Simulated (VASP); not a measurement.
A convergence study with VASP on TiAl (space group P1): a few settings are varied, all else stays as given below, so the limit is that of these other settings. The cell's lengths are 1 % over those of the tabulated start and one atom is moved, so it is off equilibrium.

```xyz
2
Lattice="2.8583 0.0000 0.0000 0.0000 2.8583 0.0000 0.0000 0.0000 4.1107" Properties=species:S:1:pos:R:3 pbc="T T T"
Ti     0.0106    -0.0439     0.0487
Al     1.4791     1.4731     2.0066
```

The numbers are results of PBE GGA, VASP's PBE PAW potentials (set 64) (plane waves; VASP 6.6.1), not measurements. The last row used: 900 eV cut-off, 10×10×7 Γ-centred mesh, first-order Methfessel-Paxton smearing of 0.10 eV, potentials Ti_sv Al_sv_GW.

Energies of different potentials or hybrids have different zeros.

```tsv
setting	E (eV/atom)	pressure (GPa)	largest force (eV/Å)	plane waves
ENCUT = 300, POTCAR Ti_sv Al	-6.1596	-3.11	0.640	416
ENCUT = 400, POTCAR Ti_sv Al	-6.1647	-3.30	0.641	625
ENCUT = 520, POTCAR Ti_sv Al	-6.1670	-2.99	0.639	920
ENCUT = 700, POTCAR Ti_sv Al	?	-2.99	0.639	1432
ENCUT = 900, POTCAR Ti_sv Al	-6.1674	-2.97	0.639	2088
ENCUT = 300, POTCAR Ti Al	-6.1268	-3.66	0.633	416
ENCUT = 400, POTCAR Ti Al	-6.1283	-3.62	0.632	625
ENCUT = 520, POTCAR Ti Al	-6.1285	-3.61	0.632	920
ENCUT = 700, POTCAR Ti Al	-6.1285	-3.61	0.632	1432
ENCUT = 900, POTCAR Ti Al	-6.1285	-3.61	0.632	2088
ENCUT = 300, POTCAR Ti_pv Al	?	?	?	416
ENCUT = 400, POTCAR Ti_pv Al	-6.1509	-3.03	0.638	625
ENCUT = 700, POTCAR Ti_pv Al	-6.1514	-3.00	0.638	1432
ENCUT = 900, POTCAR Ti_pv Al	-6.1514	-2.99	0.638	2088
ENCUT = 300, POTCAR Ti_sv Al_GW	-6.1641	-3.17	0.639	416
ENCUT = 400, POTCAR Ti_sv Al_GW	-6.1682	-3.36	0.640	625
ENCUT = 520, POTCAR Ti_sv Al_GW	-6.1704	-3.07	0.638	920
ENCUT = 700, POTCAR Ti_sv Al_GW	-6.1707	-3.06	0.638	1432
ENCUT = 900, POTCAR Ti_sv Al_GW	-6.1709	-3.04	0.638	2088
ENCUT = 300, POTCAR Ti_sv Al_sv_GW	-6.3048	-21.92	0.650	416
ENCUT = 400, POTCAR Ti_sv Al_sv_GW	-6.1461	-11.57	0.631	625
ENCUT = 520, POTCAR Ti_sv Al_sv_GW	-6.1734	-3.50	0.634	920
ENCUT = 700, POTCAR Ti_sv Al_sv_GW	-6.1796	-3.48	0.636	1432
ENCUT = 900, POTCAR Ti_sv Al_sv_GW	-6.1800	-3.13	0.635	2088
```

Task: What belongs in the gaps?

Result: 
- ENCUT = 300, POTCAR Ti_pv Al, E (eV/atom): -6.1491
- ENCUT = 300, POTCAR Ti_pv Al, pressure (GPa): -3.37
- ENCUT = 300, POTCAR Ti_pv Al, largest force (eV/Å): 0.637
- ENCUT = 700, POTCAR Ti_sv Al, E (eV/atom): -6.1673

Left out are rungs that failed or repeat a setting and relaxations that didn't move; long series are thinned to 24 rows.

The structure was generated: TiAl was put into an ordered model structure, which need not be its known phase. The cell was not relaxed at this level, it is distorted from the ideal structure. The electron count is odd and the run is not spin-polarised, which forces a metal.
